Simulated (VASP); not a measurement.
# SmAgTe2 (R-3m) in VASP: further runs

Runs on SmAgTe2. Level: PBE. Tasks: single point, relaxation of cell and atoms.

Program: VASP 6.6.1. These are calculated values, not measurements. Logs are shortened: lines on timing, memory, paths and dates and some standing lists are left out, and cuts for length are marked.

## Step 1: The cell of the first run

Symmetry: R-3m, No. 166, trigonal system. The conventional cell has a = 4.479 Å, b = 4.479 Å, c = 20.913 Å, α = 90.00°, β = 90.00°, γ = 120.00°. Sm (site symmetry -3m) has 6 Te at 3.15 Å within 4.1 Å. Ag (site symmetry -3m) has 6 Te at 3.08 Å within 4.1 Å. Within 4.5 Å of Te (site symmetry 3m) lie 3 Ag at 3.08 Å and 3 Sm at 3.15 Å and 12 Te at 4.24 to 4.48 Å.

## Step 2: Single point, PBE

Contents of INCAR:

```
  ALGO = Normal
  EDIFF = 1E-6
  ENCUT = 500
  GGA = PE
  GGA_COMPAT = False
  ISIF = 2
  ISMEAR = 0
  LASPH = True
  LCHARG = True
  LELF = True
  LMAXMIX = 6
  LREAL = False
  LVHAR = True
  LWAVE = False
  NBANDS = 25
  NELM = 200
  PREC = Accurate
  SIGMA = 0.05
```

Contents of KPOINTS:

```
k-points
0
Gamma
  6 6 6
```

Contents of POSCAR:

```
SmAgTe2
1.0
    2.2396969697      1.2930896484      6.9710733871
   -2.2396969697      1.2930896484      6.9710733871
    0.0000000000     -2.5861792967      6.9710733871
Sm Ag Te
1 1 2
Direct
    0.0000000000      0.0000000000      0.0000000000
    0.5000000000      0.5000000000      0.5000000000
    0.2470420546      0.2470420546      0.2470420546
    0.7529579454      0.7529579454      0.7529579454
```

Potentials or basis: VASP PAW PBE potentials, release 64 (Sm_3, Ag, Te), 4f in core.

Started as:

```sh
> cat potpaw_PBE.64/Sm_3/POTCAR potpaw_PBE.64/Ag/POTCAR potpaw_PBE.64/Te/POTCAR > POTCAR
> mpirun -np 1 vasp_std > vasp.out
```

OUTCAR:

```text
EDIFF = 1E-6
   ENCUT = 500
   GGA = PE
   ISIF = 2
   ISMEAR = 0
   LASPH = True
   LREAL = False
   NELM = 200
   PREC = Accurate

 ion  position               nearest neighbor table
   1  0.000  0.000  0.000-   4 3.15   3 3.15   4 3.15   4 3.15   3 3.15   3 3.15
   2  0.500  0.500  0.500-   3 3.08   4 3.08   3 3.08   3 3.08   4 3.08   4 3.08
   3  0.247  0.247  0.247-   2 3.08   2 3.08   2 3.08   1 3.15   1 3.15   1 3.15
   4  0.753  0.753  0.753-   2 3.08   2 3.08   2 3.08   1 3.15   1 3.15   1 3.15

  LATTYP: Found a trigonal (rhomboedric) cell.
 ALAT       =     7.4353337197
 COS(alpha) =     0.8185288510

  Lattice vectors:

 A1 = (   2.2396969697,   1.2930896484,   6.9710733871)
 A2 = (  -2.2396969697,   1.2930896484,   6.9710733871)
 A3 = (   0.0000000000,  -2.5861792967,   6.9710733871)

Analysis of symmetry for initial positions (statically):
=====================================================================
 Subroutine PRICEL returns:
 Original cell was already a primitive cell.

 Routine SETGRP: Setting up the symmetry group for a
 trigonal (rhombohedral) supercell.

 Subroutine GETGRP returns: Found 12 space group operations
 (whereof 12 operations were pure point group operations)
 out of a pool of 12 trial point group operations.

The static configuration has the point symmetry D_3d.

Analysis of symmetry for dynamics (positions and initial velocities):
=====================================================================
 Subroutine PRICEL returns:
 Original cell was already a primitive cell.

 Routine SETGRP: Setting up the symmetry group for a
 trigonal (rhombohedral) supercell.

 Subroutine GETGRP returns: Found 12 space group operations
 (whereof 12 operations were pure point group operations)
 out of a pool of 12 trial point group operations.

The dynamic configuration has the point symmetry D_3d.

 Subroutine INISYM returns: Found 12 space group operations
 (whereof 12 operations are pure point group operations),
 and found     1 'primitive' translations

----------------------------------------------------------------------------------------

                                     Primitive cell

  volume of cell :     121.1348

  direct lattice vectors                    reciprocal lattice vectors
     2.239696970  1.293089648  6.971073387     0.223244487  0.128890264  0.047816644
    -2.239696970  1.293089648  6.971073387    -0.223244487  0.128890264  0.047816644
     0.000000000 -2.586179297  6.971073387     0.000000000 -0.257780529  0.047816644

  length of vectors
     7.435333720  7.435333720  7.435333720     0.262177864  0.262177864  0.262177864

  position of ions in fractional coordinates (direct lattice)
     0.000000000  0.000000000  0.000000000
     0.500000000  0.500000000  0.500000000
     0.247042055  0.247042055  0.247042055
     0.752957945  0.752957945  0.752957945

  ion indices of the primitive-cell ions
   primitive index   ion index
                 1           1
                 2           2
                 3           3
                 4           4

----------------------------------------------------------------------------------------

 KPOINTS: k-points

Automatic generation of k-mesh.
 Grid dimensions read from file:
 generate k-points for:    6    6    6

 Generating k-lattice:

  Cartesian coordinates                     Fractional coordinates (reciprocal lattice)
     0.037207414  0.021481711  0.007969441     0.166666667  0.000000000  0.000000000
    -0.037207414  0.021481711  0.007969441     0.000000000  0.166666667  0.000000000
     0.000000000 -0.042963421  0.007969441     0.000000000  0.000000000  0.166666667

  Length of vectors
     0.043696311  0.043696311  0.043696311

  Shift w.r.t. Gamma in fractional coordinates (k-lattice)
     0.000000000  0.000000000  0.000000000

 Subroutine IBZKPT returns following result:
 ===========================================

 Found     32 irreducible k-points:

 Following reciprocal coordinates:
            Coordinates               Weight
  0.000000  0.000000  0.000000      1.000000
  0.166667 -0.000000 -0.000000      6.000000
  0.333333  0.000000 -0.000000      6.000000
  0.500000 -0.000000 -0.000000      3.000000
  0.166667  0.166667 -0.000000      6.000000
  0.333333  0.166667  0.000000     12.000000
[... 16 lines left out ...]
  0.500000  0.500000  0.166667      6.000000
 -0.333333  0.500000  0.166667     12.000000
 [... further k-points ...]
   k-points           NKPTS =     32   k-points in BZ     NKDIM =     32   number of bands    NBANDS=     25
   number of dos      NEDOS =    301   number of ions     NIONS =      4
   total plane-waves  NPLWV = 157464
   dimension x,y,z NGX =    54 NGY =   54 NGZ =   54
   dimension x,y,z NGXF=   108 NGYF=  108 NGZF=  108
   ions per type =               1   1   2
   NGX,Y,Z   is equivalent  to a cutoff of  12.07, 12.07, 12.07 a.u.
   NGXF,Y,Z  is equivalent  to a cutoff of  24.15, 24.15, 24.15 a.u.
 SYSTEM =  unknown system
   PREC   = accura    normal or accurate (medium, high low for compatibility)
   ISTART =      0    job   : 0-new  1-cont  2-samecut
   ICHARG =      2    charge: 1-file 2-atom 10-const
   ISPIN  =      1    spin polarized calculation?
   LNONCOLLINEAR =      F non collinear calculations
   LSORBIT =      F    spin-orbit coupling
   LASPH  =      T    aspherical Exc in radial PAW
   ENCUT  =  500.0 eV  36.75 Ry    6.06 a.u.  13.56 13.56 13.56*2*pi/ulx,y,z
   NELM   =    200;   NELMIN=  2; NELMDL= -5     # of ELM steps
   EDIFF  = 0.1E-05   stopping-criterion for ELM
   LREAL  =      F    real-space projection
   EDIFFG = 0.1E-04   stopping-criterion for IOM
   NSW    =      0    number of steps for IOM
   IBRION =     -1    ionic relax: 0-MD 1-quasi-New 2-CG
   NFREE  =      0    steps in history (QN), initial steepest desc. (CG)
   ISIF   =      2    stress and relaxation
   ISYM   =      2    0-nonsym 1-usesym 2-fastsym
   POTIM  = 0.5000    time-step for ionic-motion
   TEBEG  =    0.0;   TEEND  =   0.0 temperature during run
   PSTRESS=    0.0 pullay stress
   NELECT =      34.0000    total number of electrons
   NUPDOWN=      -1.0000    fix difference up-down
   EMIN   =  10.00;   EMAX   =-10.00  energy-range for DOS
   EFERMI =   0.00;   METHOD = LEGACY
   ISMEAR =     0;   SIGMA  =   0.05  broadening in eV -4-tet -1-fermi 0-gaus
   EFERMI_NEDOS =   21; number of points for ismear=-14 and -15
   IALGO  =     38    algorithm
   IMIX   =      4    mixing-type and parameters
     AMIX     =   0.40;   BMIX     =  1.00
     AMIX_MAG =   1.60;   BMIX_MAG =  1.00
  volume/ion in A,a.u.               =      30.28       204.36
  Fermi-wavevector in a.u.,A,eV,Ry     =   1.071877  2.025553 15.632004  1.148920
  Thomas-Fermi vector in A             =   2.207630
   LORBIT       =      0    0 simple, 1 ext, 2 COOP (PROOUT), +10 PAW based schemes
   GGA     = PE    functional components
   LHFCALC =     F    Hartree Fock is set to
   AEXX    =    0.0000 exact exchange contribution
   IVDW    =     0    specifies the selected vdW correction
   LEPSILON=     F    determine dielectric tensor
   LRPA    =     F    only Hartree local field effects (RPA)
 non-spin polarized calculation
 Gauss-broadening in eV      SIGMA  =   0.05
  energy-cutoff  :      500.00
  volume of cell :      121.13
 maximum number of plane-waves:      3094
   NGX = 27   NGY = 27   NGZ = 27

 number of electron      34.0000000 magnetization

 Free energy of the ion-electron system (eV)
  ---------------------------------------------------
  ext. energy  EPLUGINS =         0.00000000
  ---------------------------------------------------
  free energy    TOTEN  =       -17.02353938 eV

  energy without entropy =      -17.02353938  energy(sigma->0) =      -17.02353938

 E-fermi :   5.1419     XC(G=0):  -9.5833

 val. band max:        4.9314600271   @ k =   0.5000   0.5000   0.5000
 cond. band min:       5.7483171123   @ k =   0.5000   0.5000  -0.0000
 fundamental gap:      0.8168570852
 Fermi energy:         5.1418687678

 k-point     1 :       0.0000    0.0000    0.0000
  band No.  band energies     occupation
      1     -36.6731      2.00000
      2     -16.1075      2.00000
      3     -15.9961      2.00000
      4     -15.9961      2.00000
      5      -6.3088      2.00000
      6      -5.2625      2.00000
[... 17 lines left out ...]
     24       9.0713      0.00000
     25      10.1734      0.00000

 k-point     2 :       0.1667   -0.0000   -0.0000
  band No.  band energies     occupation
      1     -36.6721      2.00000
      2     -16.0996      2.00000
      3     -16.0258      2.00000
      4     -16.0022      2.00000
      5      -6.1288      2.00000
      6      -5.3035      2.00000
[... 17 lines left out ...]
     24       9.0608      0.00000
     25      10.7169      0.00000

 k-point     3 :       0.3333    0.0000   -0.0000
  band No.  band energies     occupation
      1     -36.6701      2.00000
      2     -16.0895      2.00000
      3     -16.0783      2.00000
      4     -16.0143      2.00000
      5      -5.7528      2.00000
      6      -5.3472      2.00000
[... 17 lines left out ...]
     24      10.5865      0.00000
     25      10.6631      0.00000

 k-point     4 :       0.5000   -0.0000   -0.0000
  band No.  band energies     occupation
      1     -36.6691      2.00000
      2     -16.1143      2.00000
      3     -16.0740      2.00000
      4     -16.0203      2.00000
      5      -5.5825      2.00000
      6      -5.3224      2.00000
[... 17 lines left out ...]
     24       9.5384      0.00000
     25      10.4594      0.00000

 k-point     5 :       0.1667    0.1667   -0.0000
  band No.  band energies     occupation
      1     -36.6721      2.00000
      2     -16.0997      2.00000
      3     -16.0258      2.00000
      4     -16.0022      2.00000
      5      -6.1070      2.00000
      6      -5.3345      2.00000
[... 17 lines left out ...]
     24       9.1286      0.00000
     25      10.4041      0.00000

 k-point     6 :       0.3333    0.1667    0.0000
  band No.  band energies     occupation
      1     -36.6706      2.00000
      2     -16.0878      2.00000
      3     -16.0640      2.00000
      4     -16.0169      2.00000
      5      -5.8122      2.00000
      6      -5.3838      2.00000
[... 17 lines left out ...]
     24      10.2715      0.00000
     25      10.6351      0.00000
[... 393 lines left out ...]
 k-point    21 :      -0.3333    0.3333    0.1667
  band No.  band energies     occupation
      1     -36.6691      2.00000
      2     -16.0983      2.00000
      3     -16.0749      2.00000
      4     -16.0360      2.00000
      5      -5.5504      2.00000
      6      -5.3496      2.00000
[... 17 lines left out ...]
     24       9.8702      0.00000
     25      10.7358      0.00000

 k-point    22 :      -0.1667    0.3333    0.1667
  band No.  band energies     occupation
      1     -36.6691      2.00000
      2     -16.0983      2.00000
      3     -16.0748      2.00000
      4     -16.0360      2.00000
      5      -5.4921      2.00000
      6      -5.4177      2.00000
[... 17 lines left out ...]
     24      10.0989      0.00000
     25      11.3209      0.00000

 k-point    23 :       0.5000    0.5000    0.1667
  band No.  band energies     occupation
      1     -36.6701      2.00000
      2     -16.0898      2.00000
      3     -16.0782      2.00000
      4     -16.0143      2.00000
      5      -5.5941      2.00000
      6      -5.5120      2.00000
[... 17 lines left out ...]
     24       9.2643      0.00000
     25      11.1893      0.00000

 k-point    24 :      -0.3333    0.5000    0.1667
  band No.  band energies     occupation
      1     -36.6691      2.00000
      2     -16.0983      2.00000
      3     -16.0749      2.00000
      4     -16.0360      2.00000
      5      -5.5186      2.00000
      6      -5.3819      2.00000
[... 17 lines left out ...]
     24       9.7724      0.00000
     25      10.7281      0.00000

 [... further k-points ...]

------------------------ aborting loop because EDIFF is reached ----------------------------------------

  FORCE on cell =-STRESS in cart. coord.  units (eV):
  Direction    XX          YY          ZZ          XY          YZ          ZX
  --------------------------------------------------------------------------------------
  -------------------------------------------------------------------------------------
  Total        0.1187863      0.1187863      0.0992571      0.0000000      0.0000000      0.0000000
  in kB        1.5711153      1.5711153      1.3128142      0.0000000      0.0000000      0.0000000
  external PRESSURE =       1.4850149 kB  Pullay stress =       0.0000000 kB

 VOLUME and BASIS-vectors are now :
 -----------------------------------------------------------------------------
  energy-cutoff  :      500.00
  volume of cell :      121.13
      direct lattice vectors                 reciprocal lattice vectors
     2.239696970  1.293089648  6.971073387     0.223244487  0.128890264  0.047816644
    -2.239696970  1.293089648  6.971073387    -0.223244487  0.128890264  0.047816644
     0.000000000 -2.586179297  6.971073387     0.000000000 -0.257780529  0.047816644

 POSITION                                       TOTAL-FORCE (eV/Angst)
 -----------------------------------------------------------------------------------
      0.00000      0.00000      0.00000        -0.000000      0.000000      0.000000
      0.00000      0.00000     10.45661         0.000000      0.000000      0.000000
      0.00000      0.00000      5.16644        -0.000000     -0.000000     -0.034173
      0.00000      0.00000     15.74678        -0.000000      0.000000      0.034173
 -----------------------------------------------------------------------------------
    total drift:                                0.000000     -0.000000      0.000000

  FREE ENERGIE OF THE ION-ELECTRON SYSTEM (eV)
  ---------------------------------------------------
  free  energy   TOTEN  =       -17.0235393794 eV

  energy  without entropy=      -17.0235393794  energy(sigma->0) =      -17.02353938
```

Run time: 94 s. Hardware: 1 thread of Intel Xeon 6975P-C (Granite Rapids), shared host; peak memory 0.44 GiB.

Results:

```yaml
Free_energy: -17.0235 eV
Pressure: 0.1 GPa
Largest_force: 0.034 eV/Å
Band_gap_on_the_k_mesh: 0.82 eV (least direct gap 1.60 eV)
```

Forces on the atoms (eV/Å):
```
Sm   0.000  0.000  0.000
Ag   0.000  0.000  0.000
Te   0.000  0.000 -0.034
Te   0.000  0.000  0.034
```

Caveat: spin-orbit coupling is left out, which moves the levels of the heavy elements; the 4f electrons are frozen in the core, so they carry no moment and show no levels.

(Part 1 of 2 ends here.)
